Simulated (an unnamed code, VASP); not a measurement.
# CdF2 (CdF2 (111), 3 units) in two plane-wave programs, part 2 of 2

One calculation is typed for both programs; each brings its own data sets and cutoff. How far apart do they land?  The structure shown is the end of the VASP relaxation below.

VASP 6.6.1 and the unnamed code.

So far: Set-up; VASP: relaxation, PBE; the unnamed code: single point, PBE; Side by side.

### 5. VASP: band structure, PBE

Level of this step: PBE; plane waves and PAW (F, Cd) (VASP).

Levels along a path test the potential and the projectors away from the mesh points.

Contents of INCAR:

```
SYSTEM = CdF2
PREC = Normal
ENCUT = 400
EDIFF = 1E-06
NELM = 120
ISMEAR = 0
SIGMA = 0.05
LREAL = .FALSE.
ALGO = Fast
GGA = PE
NBANDS = 61
LORBIT = 11
LWAVE = .FALSE.
LCHARG = .TRUE.
IDIPOL = 3
LDIPOL = .TRUE.
DIPOL = 0.5 0.5 0.5
LVHAR = .TRUE.
LVACPOTAV = .TRUE.
LELF = .TRUE.
NEDOS = 1500
```

Contents of POSCAR:

```
CdF2
1.0
    3.8113055500      0.0000000000      0.0000000000
   -1.9056527800      3.3006874300      0.0000000000
    0.0000000000      0.0000000000     25.7797948773
F Cd
6 3
Direct
    0.6666666700      0.3333333300      0.3406467427
    0.0000000000      0.0000000000      0.4053663452
    0.3333333300      0.6666666700      0.4679418213
    0.6666666700      0.3333333300      0.5320581787
    0.0000000000      0.0000000000      0.5946336548
    0.3333333300      0.6666666700      0.6593532573
    0.3333333300      0.6666666700      0.3733463824
    0.0000000000      0.0000000000      0.5000000000
    0.6666666700      0.3333333300      0.6266536176
```

Contents of KPOINTS:

```
Automatic mesh
0
Gamma
12 12 1
0 0 0
```

Contents of KPOINTS_OPT:

```
Line mode
14
Line-mode
Reciprocal
  0.00000000   0.00000000   0.00000000 GAMMA
  0.50000000   0.00000000   0.00000000 M

  0.50000000   0.00000000   0.00000000 M
  0.33333333   0.33333333   0.00000000 K

  0.33333333   0.33333333   0.00000000 K
  0.00000000   0.00000000   0.00000000 GAMMA
```

The projector-augmented-wave data sets are F and Cd (PBE family, release 64).

Command:

```console
> mpirun -np 4 vasp_std
```

Numbers of over 12 decimals in the logs are rounded to 6 here.

The log of the run:

```text
[banner, memory and clock lines left out]
running    4 mpi-ranks, on    1 nodes
[...]
LDA part: xc-table for (Slater+PW92), standard interpolation
|                                                                             |
|           W    W    AA    RRRRR   N    N  II  N    N   GGGG   !!!           |
|           W    W   A  A   R    R  NN   N  II  NN   N  G    G  !!!           |
|           W    W  A    A  R    R  N N  N  II  N N  N  G       !!!           |
|           W WW W  AAAAAA  RRRRR   N  N N  II  N  N N  G  GGG   !            |
|           WW  WW  A    A  R   R   N   NN  II  N   NN  G    G                |
|           W    W  A    A  R    R  N    N  II  N    N   GGGG   !!!           |
|                                                                             |
|     The number of bands has been changed from the values supplied in        |
|     The orbitals not found in the WAVECAR file will be initialized with     |
|     random numbers, which is usually adequate. For correlated               |
[...]
DAV:   3     0.240558552154E+05   -0.17328E+03      576
DAV:   4     0.240544406255E+05   -0.14146E+01      576
DAV:   5     0.240544315418E+05   -0.90837E-02      584
DAV:   6     0.240544314638E+05   -0.77919E-04      576
DAV:   7     0.240544314631E+05   -0.76936E-06      504
|                                                                             |
|           W    W    AA    RRRRR   N    N  II  N    N   GGGG   !!!           |
|           W    W   A  A   R    R  NN   N  II  NN   N  G    G  !!!           |
|           W    W  A    A  R    R  N N  N  II  N N  N  G       !!!           |
|           W WW W  AAAAAA  RRRRR   N  N N  II  N  N N  G  GGG   !            |
|           WW  WW  A    A  R   R   N   NN  II  N   NN  G    G                |
|           W    W  A    A  R    R  N    N  II  N    N   GGGG   !!!           |
|                                                                             |
|     Did not find any points to average over, which means that no vacuum     |
|     field-free region was found. Please increase the size of  your cell     |
|     in the dimension of the dipole correction to obtain accurate            |
|     workfunction values.                                                    |
|                                                                             |
```

From OUTCAR (step 5):

```text
  Total       -9.1258458     -9.1258458     -7.1413071      0.0000000     -0.0000000      0.0000000
  in kB      -45.0843783    -45.0843784    -35.2801698      0.0000001     -0.0000000      0.0000000
  external PRESSURE =     -41.8163088 kB  Pullay stress =       0.0000000 kB

 POSITION                                       TOTAL-FORCE (eV/Angst)
 -----------------------------------------------------------------------------------
      1.90565      1.10023      8.78180        -0.000000      0.000000     -0.002614
      0.00000      0.00000     10.45026         0.000000      0.000000     -0.012194
     -0.00000      2.20046     12.06344        -0.000000      0.000000      0.003648
      1.90565      1.10023     13.71635         0.000000      0.000000     -0.003648
      0.00000      0.00000     15.32953        -0.000000     -0.000000      0.012194
     -0.00000      2.20046     16.99799         0.000000     -0.000000      0.002614
     -0.00000      2.20046      9.62479         0.000000      0.000000      0.000880
      0.00000      0.00000     12.88990        -0.000000     -0.000000      0.000000
      1.90565      1.10023     16.15500        -0.000000     -0.000000     -0.000880
 -----------------------------------------------------------------------------------
    total drift:                                0.000000      0.000000      0.000000

  FREE ENERGIE OF THE ION-ELECTRON SYSTEM (eV)
  ---------------------------------------------------
  free  energy   TOTEN  =       -32.3962171532 eV

  energy  without entropy=      -32.3962171532  energy(sigma->0) =      -32.39621715

[... 1 part as in an earlier step ...]

[... 2 further parts left out ...]
[key lines of the parts left out:]
E-fermi :  -5.6466
```

### 6. The unnamed code: band structure, PBE

The same cell, functional, mesh and smearing now go to the unnamed code, which takes its cutoff from its data sets.

Contents of input.yaml:

```yaml
crystal:
  lattice:
    - [3.81130555, 0.0, 0.0]
    - [-1.90565278, 3.30068743, 0.0]
    - [0.0, 0.0, 25.7797948773]
  atoms:
    - { symbol: F, position: [0.66666667, 0.33333333, 0.3406467427] }
    - { symbol: F, position: [0.0, 0.0, 0.4053663452] }
    - { symbol: F, position: [0.33333333, 0.66666667, 0.4679418213] }
    - { symbol: F, position: [0.66666667, 0.33333333, 0.5320581787] }
    - { symbol: F, position: [0.0, 0.0, 0.5946336548] }
    - { symbol: F, position: [0.33333333, 0.66666667, 0.6593532573] }
    - { symbol: Cd, position: [0.33333333, 0.66666667, 0.3733463824] }
    - { symbol: Cd, position: [0.0, 0.0, 0.5] }
    - { symbol: Cd, position: [0.66666667, 0.33333333, 0.6266536176] }
hamiltonian:
  xc: pbe
  pseudopotentials: { kind: paw }
kpoints:
  mp_grid: { grid: [12, 12, 1] }
  band_path:
    path:
      - [0.0, 0.0, 0.0]
      - [0.03846, 0.0, 0.0]
      - [0.07692, 0.0, 0.0]
      - [0.15385, 0.0, 0.0]
      - [0.19231, 0.0, 0.0]
      - [0.26923, 0.0, 0.0]
      - [0.30769, 0.0, 0.0]
      - [0.34615, 0.0, 0.0]
      - [0.42308, 0.0, 0.0]
      - [0.46154, 0.0, 0.0]
      - [0.5, 0.0, 0.0]
      - [0.48718, 0.02564, 0.0]
      - [0.47436, 0.05128, 0.0]
      - [0.44872, 0.10256, 0.0]
      - [0.4359, 0.12821, 0.0]
      - [0.41026, 0.17949, 0.0]
      - [0.39744, 0.20513, 0.0]
      - [0.37179, 0.25641, 0.0]
      - [0.35897, 0.28205, 0.0]
      - [0.34615, 0.30769, 0.0]
      - [0.33333, 0.33333, 0.0]
      - [0.30769, 0.30769, 0.0]
      - [0.25641, 0.25641, 0.0]
      - [0.23077, 0.23077, 0.0]
      - [0.20513, 0.20513, 0.0]
      - [0.15385, 0.15385, 0.0]
      - [0.12821, 0.12821, 0.0]
      - [0.07692, 0.07692, 0.0]
      - [0.05128, 0.05128, 0.0]
      - [0.0, 0.0, 0.0]
    npoints: 1
scf:
  occupations: { method: gaussian, width: 0.05 }
  n_extra_bands: 10
efield:
  axis: 3
  dipole_correction: true
  ramp_width: 0.04
output:
  forces: true
  eigenvalues: true
  write_density: true
  write_potential: true
  elf: true
  volumetric_format: npy
```

Command:

```console
> dft run input.yaml --threads 4 --pin off --max-ram 9216MiB --backend cpu --events-out ev --progress --plain --runs-dir out
```

The log of the run:

```text
[...]
Crystal: 9 atoms, lattice volume = 324.308 Å³
Basis set: ecut = 420 eV, 6339 PW (Γ), exchange–correlation on 54×54×360 points (8 copies of the dense FFT grid, shifted against one another)
Bands: 61, of which v1, the nominal top of the filled ones, is band 51 counted from 1 (50 counted from 0)
Symmetry: 6 space group operations
[...]
k-point 1: bands = [... 47 lower, -3.3114, -3.2987, -3.2726, -3.2642, 0.3438, 1.0670, 2.4280, 4.8100, ... 6 higher]
  k-point 2: bands = [... 47 lower, -3.3703, -3.3332, -3.2413, -3.2244, 0.9063, 1.4993, 2.7224, 5.0827, ... 6 higher]
  k-point 18: bands = [... 47 lower, -3.3065, -3.1752, -3.1624, -3.1624, 4.0100, 4.0100, 4.4604, 7.1635, ... 6 higher]
[key lines of the parts left out:]
SCF converged after 7 iterations
Free energy (F): -29616.085345 eV
Fermi energy:    -1.456581 eV
Dipole field:    D = 0.000000 V/Å  (p = 0.000001 e·Å, saw-weighted, corrected)
Work function:   Φ+ = 6.8033 eV   Φ− = 6.8034 eV
```

It took 20 s on 4 threads of Arm Neoverse V1, shared host; peak memory 1 GiB.

### 7. Differences

Both answers:

```
                     quantity  unnamed  VASP  difference
gap over the path points (eV)   3.173  3.163      +0.011
```

Levels at points of the path, from each program's valence-band top (eV; 4 filled, then empty):

```
k (reciprocal lattice)                                 unnamed                                    VASP
     0.000 0.000 0.000  -0.24 -0.24 -0.23 -0.23 3.17 3.95 5.37  -0.24 -0.24 -0.23 -0.23 3.16 3.94 5.36
     0.038 0.000 0.000  -0.25 -0.24 -0.24 -0.23 3.22 3.99 5.39  -0.24 -0.24 -0.24 -0.23 3.21 3.98 5.38
     0.077 0.000 0.000  -0.26 -0.25 -0.23 -0.22 3.36 4.09 5.46  -0.26 -0.25 -0.23 -0.22 3.35 4.08 5.45
     0.154 0.000 0.000  -0.32 -0.28 -0.20 -0.19 3.85 4.46 5.71  -0.31 -0.28 -0.20 -0.18 3.84 4.45 5.71
     0.192 0.000 0.000  -0.34 -0.30 -0.18 -0.16 4.17 4.72 5.89  -0.33 -0.29 -0.18 -0.16 4.16 4.71 5.89
     0.269 0.000 0.000  -0.32 -0.28 -0.14 -0.11 4.90 5.32 6.32  -0.31 -0.28 -0.14 -0.10 4.89 5.31 6.32
     0.308 0.000 0.000  -0.30 -0.26 -0.12 -0.08 5.29 5.64 6.56  -0.30 -0.26 -0.12 -0.08 5.28 5.64 6.56
     0.346 0.000 0.000  -0.29 -0.23 -0.10 -0.05 5.67 5.96 6.79  -0.28 -0.23 -0.10 -0.05 5.66 5.96 6.79
     0.423 0.000 0.000  -0.27 -0.19 -0.07 -0.01 6.35 6.51 7.14  -0.27 -0.20 -0.07 -0.01 6.35 6.51 7.15
     0.462 0.000 0.000   -0.27 -0.18 -0.07 0.00 6.60 6.68 7.23   -0.26 -0.18 -0.06 0.00 6.59 6.68 7.23
```

At this near-relaxed geometry the largest component of a force difference is 28 meV/Å. Among the levels compared (up to four filled and three empty ones at each point), filled levels agree within 7 meV and empty ones within 12 meV.

### 8. Outcome

```json
{
  "difference in gap on the k mesh (single point, PBE)": "0.0099 eV",
  "r.m.s. force difference (single point, PBE)": "9.3 meV/Å",
  "difference in gap over the path points (band structure, PBE)": "0.011 eV",
  "r.m.s. force difference (band structure, PBE)": "10 meV/Å"
}
```

The r.m.s. force difference is 10 meV/Å (band structure, PBE), within the 12 meV/Å picked in this series as the mark of a large difference. How closely two codes agree says nothing of how well the functional describes the real material.

[Lines on the potential files, build, host, timing and source positions are cut from VASP's logs without a mark.]

[Logs are printed without paths, hosts, clocks, repeated set-up lines and the standing remarks that a program may print on its own settings, such as how far it seeks lower states.]

[Hosts, paths, dates, database ids (printed as entryN), source tags and the programs' standing remarks are cut or masked in the printed files.]
